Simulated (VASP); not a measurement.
Calculation: MS2 meta-GGA, VASP's PBE PAW potentials (set 64) (plane waves; VASP 6.6.1).

VASP input:

POSCAR:
```
NbN
2.1982960
  0.0000000000   1.0000000893   1.0000000893
  1.0000000893   0.0000000000   1.0000000893
  1.0000000893   1.0000000893   0.0000000000
Nb N
1 1
Cartesian
  0.0000000000   0.0000000000   0.0000000000
  1.0000000893   1.0000000893   1.0000000893
```

**INCAR**
```
ALGO=Normal
EDIFF=1E-7
ENCUT=520
ISIF=2
ISMEAR=-5
LASPH=.True.
LCHARG=.False.
LMAXMIX=4
LMIXTAU=.True.
LORBIT=11
LREAL=.False.
LWAVE=.False.
METAGGA=MS2
NEDOS=601
NELM=100
PREC=Accurate
SYSTEM=NbN
```

KPOINTS:
```
Regular mesh
0
Gamma
16 16 16
```

File KPOINTS_OPT:
```
k-points along high-symmetry lines
10
Line-mode
Reciprocal
  0.000000   0.000000   0.000000 ! GAMMA
  0.500000   0.000000   0.500000 ! X

  0.500000   0.000000   0.500000 ! X
  0.625000   0.250000   0.625000 ! U

  0.375000   0.375000   0.750000 ! K
  0.000000   0.000000   0.000000 ! GAMMA

  0.000000   0.000000   0.000000 ! GAMMA
  0.500000   0.500000   0.500000 ! L

  0.500000   0.500000   0.500000 ! L
  0.500000   0.250000   0.750000 ! W

  0.500000   0.250000   0.750000 ! W
  0.500000   0.000000   0.500000 ! X
```

POTCAR, in this order: Nb_sv N (PBE.64 set). Program: vasp_std.

Question: What will the output report for the number of irreducible k-points (NKPTS), largest plane-wave count, number of space-group operations, FFT grid (NGX, NGY, NGZ)?

Answer: 
```json
{
  "number of irreducible k-points (NKPTS)": "145",
  "largest_plane_wave_count": "588",
  "number_of_space_group_operations": "48",
  "FFT grid (NGX, NGY, NGZ)": "24 × 24 × 24"
}
```

The compound is NbN in the rock salt structure, the cubic δ form, which competes with hexagonal ones. It was relaxed first.
